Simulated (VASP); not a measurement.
Here is the system:

```
CELL_PARAMETERS angstrom
      2.28788    -3.96273     0.00000
      2.28788     3.96273     0.00000
      0.00000     0.00000     7.44355
ATOMIC_POSITIONS crystal
  Mg 0.66667 0.33333 0.49990
  Mg 0.33333 0.66667 0.99990
  Te 0.66667 0.33333 0.87610
  Te 0.33333 0.66667 0.37610
```

Level of theory: r2SCAN meta-GGA, VASP's PBE PAW potentials (set 64) (plane waves; VASP). Run with 520 eV cut-off, 8×8×4 Γ-centred mesh, tetrahedra with Blöchl corrections, potentials Mg Te.

Unless said otherwise, spin-orbit coupling is left out, though it shifts the bands of the heavy elements here.

Q: Give the energies of bands 3 to 11 at the high-symmetry points, in eV from the valence-band maximum.

A: 
```csv
band,Γ,M,K,A,L,H
3,-3.27,-3.08,-2.52,-1.97,-3.17,-2.94
4,-0.50,-2.60,-2.52,-1.97,-3.17,-2.94
5,-0.50,-1.98,-2.39,-0.26,-0.90,-1.96
6,-0.01,-1.25,-1.42,-0.26,-0.90,-1.96
7,-0.01,-1.00,-1.42,-0.26,-0.89,-0.63
8,0.00,-0.45,-1.38,-0.26,-0.89,-0.63
9,3.15,3.62,3.90,4.08,3.70,4.44
10,3.57,4.41,6.33,4.08,3.70,4.44
11,5.79,4.71,6.33,6.04,4.76,5.55
```

The gap is direct, 3.15 eV, from the valence maximum at Γ to the conduction minimum at Γ.

The compound is MgTe in the wurtzite structure. It was relaxed first.
